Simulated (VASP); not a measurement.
# HfW2 (P1) in VASP: further runs

One crystal, HfW2, is run at these levels: LDA+U; tasks: single point.

Everything below comes from runs of VASP 6.6.1. Logs are shortened: lines on timing, memory, paths and dates and some standing lists are left out, and cuts for length are marked.

**1. The crystal as given**

The typed cell holds 6 atoms: a = 5.492 Å, b = 5.478 Å, c = 5.488 Å, α = 60.25°, β = 60.04°, γ = 60.24°.

The cell was built by a generator and needn't be a form met in nature.

**2. Single point, LDA+U**

File INCAR:

```
PREC = Accurate
ENCUT = 520
EDIFF = 1E-6
ISMEAR = 1
SIGMA = 0.15
LREAL = False
LASPH = True
NELM = 150
ALGO = Normal
ISIF = 2
LWAVE = False
LCHARG = False
LMAXMIX = 4
LDAU = True
LDAUTYPE = 2
LDAUL = 2 -1
LDAUU = 1 0
LDAUJ = 0 0
LDAUPRINT = 1
NBANDS = 47
```

File KPOINTS:

```
regular mesh
0
Gamma
  3 3 3
```

File POSCAR:

```
HfW2
1.0
   -0.0110980000      3.8906320000      3.8757200000
    3.8729290000     -0.0100410000      3.8746630000
    3.8725230000      3.8891680000     -0.0096350000
W Hf
4 2
Direct
    0.5913264711      0.6283809746      0.6710267806
    0.0938696587      0.6342549716      0.6562309101
    0.6332448103      0.6052129605      0.1154998757
    0.6345010247      0.1228395609      0.6022016640
    0.9537437602      0.0291998106      0.0057282694
    0.2332967484      0.2391405064      0.2407623983
```

Potentials or basis: VASP PAW LDA potentials, release 64 (W_sv, Hf_pv).

On the command line:

```sh
$ cat potpaw_LDA.64/W_sv/POTCAR potpaw_LDA.64/Hf_pv/POTCAR > POTCAR
$ mpirun -np 1 vasp_std > vasp.out
```

OUTCAR:

```text
PREC = Accurate
   ENCUT = 520
   EDIFF = 1E-6
   ISMEAR = 1
   LREAL = False
   LASPH = True
   NELM = 150
   ISIF = 2

 ion  position               nearest neighbor table
   1  0.591  0.628  0.671-   3 2.50   4 2.66   2 2.74   2 2.76   4 2.86   3 3.00   5 3.05   6 3.10
                             5 3.23   6 3.30   5 3.35   6 3.43
   2  0.094  0.634  0.656-   3 2.53   4 2.62   1 2.74   1 2.76   4 2.90   3 2.97   6 3.08   5 3.15
                             5 3.16   6 3.17   5 3.38   6 3.46
   3  0.633  0.605  0.115-   1 2.50   2 2.53   4 2.67   4 2.84   5 2.96   2 2.97   1 3.00   6 3.11
                             5 3.24   6 3.26   6 3.29   5 3.45
   4  0.635  0.123  0.602-   2 2.62   1 2.66   3 2.67   3 2.84   1 2.86   2 2.90   5 3.02   6 3.08
                             5 3.18   6 3.26   6 3.30   5 3.41
   5  0.954  0.029  0.006-   3 2.96   4 3.02   1 3.05   2 3.15   2 3.16   4 3.18   1 3.23   3 3.24
                             6 3.24   6 3.25   1 3.35   2 3.38   4 3.41   6 3.44   3 3.45   6 3.55
   6  0.233  0.239  0.241-   4 3.08   2 3.08   1 3.10   3 3.11   2 3.17   5 3.24   5 3.25   3 3.26
                             4 3.26   3 3.29   1 3.30   4 3.30   1 3.43   5 3.44   2 3.46   5 3.55

  LATTYP: Found a triclinic cell.
 ALAT       =     9.5397347767
 B/A-ratio  =     0.5769322549
 C/A-ratio  =     0.8130798270
 COS(alpha) =     0.0001517587
 COS(beta)  =     0.4078353898
 COS(gamma) =     0.8665641753

  Lattice vectors:

 A1 = (  -3.8844330000,   7.7998820000,  -3.8832410000)
 A2 = (  -0.0004060000,   3.8992090000,  -3.8842980000)
 A3 = (  -7.7565500000,   0.0115050000,   0.0106920000)

Analysis of symmetry for initial positions (statically):
=====================================================================
 Subroutine PRICEL returns:
 Original cell was already a primitive cell.

 Routine SETGRP: Setting up the symmetry group for a
 triclinic supercell.

 Subroutine GETGRP returns: Found  1 space group operations
 (whereof  1 operations were pure point group operations)
 out of a pool of  2 trial point group operations.

The static configuration has the point symmetry C_1 .

Analysis of symmetry for dynamics (positions and initial velocities):
=====================================================================
 Subroutine PRICEL returns:
 Original cell was already a primitive cell.

 Routine SETGRP: Setting up the symmetry group for a
 triclinic supercell.

 Subroutine GETGRP returns: Found  1 space group operations
 (whereof  1 operations were pure point group operations)
 out of a pool of  2 trial point group operations.

The dynamic configuration has the point symmetry C_1 .

 Subroutine INISYM returns: Found  1 space group operations
 (whereof  1 operations are pure point group operations),
 and found     1 'primitive' translations

----------------------------------------------------------------------------------------

                                     Primitive cell

  volume of cell :     117.2189

  direct lattice vectors                    reciprocal lattice vectors
    -0.011098000  3.890632000  3.875720000    -0.128555372  0.128324340  0.128830387
     3.872929000 -0.010041000  3.874663000     0.128911065 -0.128040006  0.128901778
     3.872523000  3.889168000 -0.009635000     0.128936585  0.128421186 -0.128546086

  length of vectors
     5.491661501  5.478384180  5.488365417     0.222690118  0.222773369  0.222802020

  position of ions in fractional coordinates (direct lattice)
     0.591326471  0.628380975  0.671026781
     0.093869659  0.634254972  0.656230910
     0.633244810  0.605212960  0.115499876
     0.634501025  0.122839561  0.602201664
     0.953743760  0.029199811  0.005728269
[... 55 lines left out ...]
   total plane-waves  NPLWV =  74088
   dimension x,y,z NGX =    42 NGY =   42 NGZ =   42
   dimension x,y,z NGXF=    84 NGYF=   84 NGZF=   84
   ions per type =               4   2
   NGX,Y,Z   is equivalent  to a cutoff of  12.71, 12.75, 12.72 a.u.
   NGXF,Y,Z  is equivalent  to a cutoff of  25.43, 25.49, 25.44 a.u.
 SYSTEM =  unknown system
   PREC   = accura    normal or accurate (medium, high low for compatibility)
   ISTART =      0    job   : 0-new  1-cont  2-samecut
   ICHARG =      2    charge: 1-file 2-atom 10-const
   ISPIN  =      1    spin polarized calculation?
   LNONCOLLINEAR =      F non collinear calculations
   LSORBIT =      F    spin-orbit coupling
   LASPH  =      T    aspherical Exc in radial PAW
   ENCUT  =  520.0 eV  38.22 Ry    6.18 a.u.  10.21 10.19 10.20*2*pi/ulx,y,z
   NELM   =    150;   NELMIN=  2; NELMDL= -5     # of ELM steps
   EDIFF  = 0.1E-05   stopping-criterion for ELM
   LREAL  =      F    real-space projection
   EDIFFG = 0.1E-04   stopping-criterion for IOM
   NSW    =      0    number of steps for IOM
   IBRION =     -1    ionic relax: 0-MD 1-quasi-New 2-CG
   NFREE  =      0    steps in history (QN), initial steepest desc. (CG)
   ISIF   =      2    stress and relaxation
   ISYM   =      2    0-nonsym 1-usesym 2-fastsym
   POTIM  = 0.5000    time-step for ionic-motion
   TEBEG  =    0.0;   TEEND  =   0.0 temperature during run
   PSTRESS=    0.0 pullay stress
   NELECT =      76.0000    total number of electrons
   NUPDOWN=      -1.0000    fix difference up-down
   EMIN   =  10.00;   EMAX   =-10.00  energy-range for DOS
   EFERMI =   0.00;   METHOD = LEGACY
   ISMEAR =     1;   SIGMA  =   0.15  broadening in eV -4-tet -1-fermi 0-gaus
   EFERMI_NEDOS =   21; number of points for ismear=-14 and -15
   IALGO  =     38    algorithm
   IMIX   =      4    mixing-type and parameters
     AMIX     =   0.40;   BMIX     =  1.00
     AMIX_MAG =   1.60;   BMIX_MAG =  1.00
  volume/ion in A,a.u.               =      19.54       131.84
  Fermi-wavevector in a.u.,A,eV,Ry     =   1.416925  2.677600 27.316091  2.007676
  Thomas-Fermi vector in A             =   2.538209
   LORBIT       =      0    0 simple, 1 ext, 2 COOP (PROOUT), +10 PAW based schemes
 LDA+U is selected, type is set to LDAUTYPE =  2
   angular momentum for each species LDAUL =     2   -1
   U (eV)           for each species LDAUU =   1.0  0.0
   J (eV)           for each species LDAUJ =   0.0  0.0
   GGA     = CA    functional components
   LHFCALC =     F    Hartree Fock is set to
   AEXX    =    0.0000 exact exchange contribution
   IVDW    =     0    specifies the selected vdW correction
   LEPSILON=     F    determine dielectric tensor
   LRPA    =     F    only Hartree local field effects (RPA)
 non-spin polarized calculation
 Methfessel and Paxton  Order N= 1 SIGMA  =   0.15
  energy-cutoff  :      520.00
  volume of cell :      117.22
 maximum number of plane-waves:      3166
 NGX is ok and might be reduce to    42
   NGX = 21   NGY = 21   NGZ = 21

atom =   1  type =  1  l = 2

 onsite density matrix

spin component  1
[... 116 lines left out ...]
  o =  0.2907  v =  0.3656  0.2201 -0.4973  0.4026 -0.6391  0.0000  0.0000  0.0000  0.0000  0.0000      0.0000  0.0000  0.0000  0.0000  0.0000  0.0000  0.0000  0.0000  0.0000  0.0000
  o =  0.2907  v =  0.0000  0.0000  0.0000  0.0000  0.0000  0.3656  0.2201 -0.4973  0.4026 -0.6391      0.0000  0.0000  0.0000  0.0000  0.0000  0.0000  0.0000  0.0000  0.0000  0.0000
  o =  0.3020  v =  0.0789 -0.5261 -0.6331  0.2406  0.5082  0.0000  0.0000  0.0000  0.0000  0.0000      0.0000  0.0000  0.0000  0.0000  0.0000  0.0000  0.0000  0.0000  0.0000  0.0000
  o =  0.3020  v =  0.0000  0.0000  0.0000  0.0000  0.0000  0.0789 -0.5261 -0.6331  0.2406  0.5082      0.0000  0.0000  0.0000  0.0000  0.0000  0.0000  0.0000  0.0000  0.0000  0.0000
  o =  0.3242  v =  0.5869  0.4310 -0.2397 -0.5567  0.3200  0.0000  0.0000  0.0000  0.0000  0.0000      0.0000  0.0000  0.0000  0.0000  0.0000  0.0000  0.0000  0.0000  0.0000  0.0000
  o =  0.3242  v =  0.0000  0.0000  0.0000  0.0000  0.0000  0.5869  0.4310 -0.2397 -0.5567  0.3200      0.0000  0.0000  0.0000  0.0000  0.0000  0.0000  0.0000  0.0000  0.0000  0.0000
  o =  0.3800  v =  0.0000  0.0000  0.0000  0.0000  0.0000  0.0813 -0.6113 -0.0994 -0.6187 -0.4764      0.0000  0.0000  0.0000  0.0000  0.0000  0.0000  0.0000  0.0000  0.0000  0.0000
  o =  0.3800  v =  0.0813 -0.6113 -0.0994 -0.6187 -0.4764  0.0000  0.0000  0.0000  0.0000  0.0000      0.0000  0.0000  0.0000  0.0000  0.0000  0.0000  0.0000  0.0000  0.0000  0.0000
  o =  0.3844  v =  0.0000  0.0000  0.0000  0.0000  0.0000 -0.7134  0.3395 -0.5334 -0.2955 -0.0623      0.0000  0.0000  0.0000  0.0000  0.0000  0.0000  0.0000  0.0000  0.0000  0.0000
  o =  0.3844  v = -0.7134  0.3395 -0.5334 -0.2955 -0.0623  0.0000  0.0000  0.0000  0.0000  0.0000      0.0000  0.0000  0.0000  0.0000  0.0000  0.0000  0.0000  0.0000  0.0000  0.0000

 number of electron      76.0000001 magnetization

 Free energy of the ion-electron system (eV)
  ---------------------------------------------------
  ext. energy  EPLUGINS =         0.00000000
  ---------------------------------------------------
  free energy    TOTEN  =       -72.23086504 eV

  energy without entropy =      -72.21302046  energy(sigma->0) =      -72.22491684

 E-fermi :   7.3750     XC(G=0): -12.4238

 val. band max:        7.3651655892   @ k =  -0.0000   0.3333  -0.0000
 cond. band min:       7.4064718896   @ k =   0.3333  -0.0000   0.0000
 fundamental gap:      0.0413063004
 Fermi energy:         7.3749730027

 k-point     1 :       0.0000    0.0000    0.0000
  band No.  band energies     occupation
      1     -66.1040      2.00000
      2     -65.9861      2.00000
      3     -65.9722      2.00000
      4     -65.9002      2.00000
      5     -31.5129      2.00000
      6     -30.8961      2.00000
[... 689 lines left out ...]
     46      10.3804      0.00000
     47      10.6088      0.00000

------------------------ aborting loop because EDIFF is reached ----------------------------------------

  FORCE on cell =-STRESS in cart. coord.  units (eV):
  Direction    XX          YY          ZZ          XY          YZ          ZX
  --------------------------------------------------------------------------------------
  -------------------------------------------------------------------------------------
  Total      -11.4597183     -9.3791280    -10.0278688      0.7487830     -0.1430739     -0.2534787
  in kB     -156.6343126   -128.1962810   -137.0634326     10.2345546     -1.9555706     -3.4646107
  external PRESSURE =    -140.6313420 kB  Pullay stress =       0.0000000 kB

 VOLUME and BASIS-vectors are now :
 -----------------------------------------------------------------------------
  energy-cutoff  :      520.00
  volume of cell :      117.22
      direct lattice vectors                 reciprocal lattice vectors
    -0.011098000  3.890632000  3.875720000    -0.128555372  0.128324340  0.128830387
     3.872929000 -0.010041000  3.874663000     0.128911065 -0.128040006  0.128901778
     3.872523000  3.889168000 -0.009635000     0.128936585  0.128421186 -0.128546086

 POSITION                                       TOTAL-FORCE (eV/Angst)
 -----------------------------------------------------------------------------------
      5.02568      4.90406      4.72011        -2.341023     -2.169300     -0.175827
      4.99665      2.91104      2.81501        -2.166655      0.432219      1.473887
      2.78420      2.90684      4.79816         3.061623      0.637712     -0.906468
      2.80075      4.80944      2.92931         1.863327     -0.204314     -0.597014
      0.12469      3.73265      3.80953        -1.169448      0.752562     -0.055922
      1.85594      1.84164      1.82846         0.752177      0.551121      0.261344
 -----------------------------------------------------------------------------------
    total drift:                                0.000389     -0.000442      0.000074

  FREE ENERGIE OF THE ION-ELECTRON SYSTEM (eV)
  ---------------------------------------------------
  free  energy   TOTEN  =       -72.2308650351 eV

  energy  without entropy=      -72.2130204629  energy(sigma->0) =      -72.22491684
```

Wall time 78 s (1 thread of Intel Xeon Platinum 8488C (Sapphire Rapids), shared host); peak memory 0.23 GiB.

Results:

| Property | Result |
| --- | --- |
| Free energy | -72.2309 eV |
| Pressure | -14.1 GPa |
| Largest force | 3.256 eV/Å |
| Band gap on the k mesh | none (metal or under the smearing width) |

Forces in eV/Å, atoms in the order of the input:
```
W   -2.341 -2.169 -0.176
W   -2.167  0.432  1.474
W    3.062  0.638 -0.906
W    1.863 -0.204 -0.597
Hf  -1.169  0.753 -0.056
Hf   0.752  0.551  0.261
```

Levels at points of the mesh, in eV from the Fermi level:
```
           k point  band 36  band 37  band 38  band 39  band 40  band 41
(0.00, 0.00, 0.00)    -0.11     0.04     0.82     1.13     1.19     1.41
```

Eigenvalues of the final occupation matrices:
| site | spin | trace | eigenvalues |
| --- | --- | --- | --- |
| site 1 d | 1 | 1.69 | 0.29 0.30 0.32 0.39 0.40 |
| site 1 d | 2 | 1.69 | 0.29 0.30 0.32 0.39 0.40 |
| site 2 d | 1 | 1.69 | 0.29 0.30 0.32 0.39 0.39 |
| site 2 d | 2 | 1.69 | 0.29 0.30 0.32 0.39 0.39 |
| site 3 d | 1 | 1.71 | 0.29 0.30 0.33 0.39 0.41 |
| site 3 d | 2 | 1.71 | 0.29 0.30 0.33 0.39 0.41 |
| site 4 d | 1 | 1.68 | 0.29 0.30 0.32 0.38 0.38 |
| site 4 d | 2 | 1.68 | 0.29 0.30 0.32 0.38 0.38 |

Caveat: the k mesh is coarse (spacing up to 0.47 Å⁻¹), so the values aren't converged; U without spin polarisation on a metal has little footing; the U is typed as a test and isn't derived for this compound; forces of over 1 eV/Å show positions far from the minimum, so gaps and moduli don't describe the material at rest. The run has no spin-orbit coupling, so splittings on Hf, W are missing.

**3. Single point, LDA+U**

INCAR: that of step 2 with these lines changed.

```diff
@@ -19,2 +19,3 @@
 LDAUPRINT = 1
+GGA = CA
 NBANDS = 47
```

KPOINTS is that of step 2.

File POSCAR:

```
HfW2
1.0
   -0.0110980000      3.8906320000      3.8757200000
    3.8729290000     -0.0100410000      3.8746630000
    3.8725230000      3.8891680000     -0.0096350000
W Hf
4 2
Direct
    0.5938547243      0.6309554252      0.6648959956
    0.0939712448      0.6319704378      0.6562226376
    0.6356444854      0.6022346089      0.1183395169
    0.6326373818      0.1245223406      0.6048219276
    0.9517114175      0.0286736718      0.0063093229
    0.2320680863      0.2407022144      0.2408809206
```

Potentials or basis: VASP PAW LDA potentials, release 64 (W_sv, Hf_pv).

On the command line:

```sh
$ cat potpaw_LDA.64/W_sv/POTCAR potpaw_LDA.64/Hf_pv/POTCAR > POTCAR
$ mpirun -np 1 vasp_std > vasp.out
```

It took 77 s on 1 thread of Intel Xeon Platinum 8488C (Sapphire Rapids), shared host; peak memory 0.23 GiB.

The run converged. Its results:

```
Free energy            : -72.3274 eV
Pressure               : -14.5 GPa
Largest force          : 3.043 eV/Å
Band gap on the k mesh : none (metal or under the smearing width)
```

Forces in eV/Å, atoms in the order of the input:
```
W   -2.067 -1.866 -0.297
W   -2.061  0.386  1.583
W    2.912  0.212 -0.858
W    1.656 -0.127 -0.695
Hf  -1.165  0.797  0.001
Hf   0.724  0.598  0.265
```

Stress tensor (GPa, compression positive):
```
-16.09   0.80  -0.61
  0.80 -13.55  -0.34
 -0.61  -0.34 -13.89
```

Levels at points of the mesh, in eV from the Fermi level:
```csv
k point,band 36,band 37,band 38,band 39,band 40,band 41
"(0.00, 0.00, 0.00)",-0.09,0.05,0.84,1.15,1.16,1.47
```

Eigenvalues of the final occupation matrices:
| site | spin | trace | eigenvalues |
| --- | --- | --- | --- |
| site 1 d | 1 | 1.69 | 0.29 0.30 0.32 0.39 0.39 |
| site 1 d | 2 | 1.69 | 0.29 0.30 0.32 0.39 0.39 |
| site 2 d | 1 | 1.69 | 0.29 0.30 0.32 0.38 0.39 |
| site 2 d | 2 | 1.69 | 0.29 0.30 0.32 0.38 0.39 |
| site 3 d | 1 | 1.71 | 0.29 0.30 0.33 0.38 0.40 |
| site 3 d | 2 | 1.71 | 0.29 0.30 0.33 0.38 0.40 |
| site 4 d | 1 | 1.68 | 0.29 0.30 0.32 0.38 0.38 |
| site 4 d | 2 | 1.68 | 0.29 0.30 0.32 0.38 0.38 |

Caveat: the k mesh is coarse (spacing up to 0.47 Å⁻¹), so the values aren't converged; U without spin polarisation on a metal has little footing; the U is typed as a test and isn't derived for this compound; forces of over 1 eV/Å show positions far from the minimum, so gaps and moduli don't describe the material at rest. Spin-orbit coupling is left out, which matters for the levels of Hf, W.

**4. Single point, LDA+U**

File INCAR:

```
PREC     = Accurate       # precision mode
ENCUT    = 520            # plane-wave cutoff, eV
EDIFF    = 1E-6           # SCF threshold, eV
ISMEAR   = 1              # smearing method
SIGMA    = 0.15           # smearing width, eV
LREAL    = F              # projectors in reciprocal space
LASPH    = T              # aspherical terms in the spheres
NELM     = 150            # most SCF steps
ALGO     = Fast           # electronic algorithm
ISIF     = 2              # what is computed and relaxed
LWAVE    = F              # write WAVECAR
LCHARG   = F              # write CHGCAR
LMAXMIX  = 4              # l up to which the mixer works
LDAU     = T              # DFT+U
LDAUTYPE = 2            
LDAUL    = 2 -1           # shell
LDAUU    = 1 0            # U, eV
LDAUJ    = 0 0          
LDAUPRINT= 1            
GGA      = CA             # functional
NBANDS   = 47             # bands
```

KPOINTS is that of step 3.

File POSCAR:

```
HfW2
1.0
   -0.0110980000      3.8906320000      3.8757200000
    3.8729290000     -0.0100410000      3.8746630000
    3.8725230000      3.8891680000     -0.0096350000
W Hf
4 2
Direct
    0.5963733847      0.6334536488      0.6581909379
    0.0946944411      0.6295594086      0.6557017293
    0.6374815298      0.5995534470      0.1217926500
    0.6303762887      0.1263705215      0.6078021637
    0.9500138445      0.0278125168      0.0068279390
    0.2308636361      0.2423315120      0.2411785247
```

On the command line:

```sh
$ cat potpaw_LDA.64/W_sv/POTCAR potpaw_LDA.64/Hf_pv/POTCAR > POTCAR
$ mpirun -np 1 vasp_std > vasp.out
```

Run time: 95 s. Hardware: 1 thread of Intel Xeon Platinum 8488C (Sapphire Rapids), shared host; peak memory 0.24 GiB.

It converged, with:

```
Free energy            : -72.4335 eV
Pressure               : -15.0 GPa
Largest force          : 2.820 eV/Å
Band gap on the k mesh : none (metal or under the smearing width)
```

Forces on the atoms (eV/Å):
```
W   -1.778 -1.512 -0.398
W   -1.917  0.302  1.606
W    2.713 -0.226 -0.738
W    1.416 -0.032 -0.804
Hf  -1.128  0.841  0.062
Hf   0.694  0.628  0.272
```

Stress tensor (GPa, compression positive):
```
-16.49   0.64  -0.80
  0.64 -14.36  -0.45
 -0.80  -0.45 -14.23
```

Levels at points of the mesh, in eV from the Fermi level:
| k point | band 36 | band 37 | band 38 | band 39 | band 40 | band 41 |
| --- | --- | --- | --- | --- | --- | --- |
| (0.00, 0.00, 0.00) | -0.06 | 0.05 | 0.85 | 1.13 | 1.16 | 1.49 |

Eigenvalues of the final occupation matrices:
| site | spin | trace | eigenvalues |
| --- | --- | --- | --- |
| site 1 d | 1 | 1.68 | 0.29 0.30 0.32 0.39 0.39 |
| site 1 d | 2 | 1.68 | 0.29 0.30 0.32 0.39 0.39 |
| site 2 d | 1 | 1.68 | 0.29 0.30 0.32 0.38 0.39 |
| site 2 d | 2 | 1.68 | 0.29 0.30 0.32 0.38 0.39 |
| site 3 d | 1 | 1.70 | 0.29 0.30 0.33 0.38 0.40 |
| site 3 d | 2 | 1.70 | 0.29 0.30 0.33 0.38 0.40 |
| site 4 d | 1 | 1.68 | 0.29 0.30 0.32 0.38 0.38 |
| site 4 d | 2 | 1.68 | 0.29 0.30 0.32 0.38 0.38 |

Caveat: the k mesh is coarse (spacing up to 0.47 Å⁻¹), so the values aren't converged; U without spin polarisation on a metal has little footing; the U is typed as a test and isn't derived for this compound; forces of over 1 eV/Å show positions far from the minimum, so gaps and moduli don't describe the material at rest. Spin-orbit coupling is left out, which matters for the levels of Hf, W.
